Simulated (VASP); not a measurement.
Calculation: PBEsol GGA, VASP's PBE PAW potentials (set 64) (plane waves; VASP 6.6.1). For the alloy's cell: Run with 400 eV cut-off, 4×4×8 Γ-centred mesh, tetrahedra with Blöchl corrections, potentials Zn Te S.

```
end member          E (eV/atom)  V (Å³/atom)  gap (eV)
------------------  -----------  -----------  --------
ZnS (zinc blende)       -3.7936        19.20      2.09
ZnTe (zinc blende)      -2.9576        27.88      1.24
```

An ordered cell with a fraction 0.25 of the second end member relaxes to

```yaml
crystal:
  lattice:
    - [0.00002, 5.54834, 5.52804]
    - [5.54834, 0.00002, 5.52804]
    - [2.77418, 2.77418, 0.00000]
  atoms:
    - { symbol: Zn, position: [0.98230, 0.98230, 0.03540] }
    - { symbol: Zn, position: [0.99048, 0.52545, 0.98408] }
    - { symbol: Zn, position: [0.52545, 0.99048, 0.98408] }
    - { symbol: Zn, position: [0.50135, 0.50135, 0.99730] }
    - { symbol: Te, position: [0.12655, 0.12655, 0.24689] }
    - { symbol: S, position: [0.12647, 0.62288, 0.25065] }
    - { symbol: S, position: [0.62288, 0.12647, 0.25065] }
    - { symbol: S, position: [0.62453, 0.62453, 0.25095] }
```

Unless said otherwise, spin-orbit coupling is left out, though it shifts the bands of the heavy elements here.

### Question
Estimate the mixing energy, the deviation from a linear volume and the gap.

### Answer
Its energy is -3.5251 eV/atom, so the mixing energy is 60 meV/atom. The volume of 21.27 Å³/atom lies -0.5 % from the linear mean. The gap is 0.65 eV against a linear mean of 1.88 eV, a bowing parameter of 6.6 eV for this ordering.
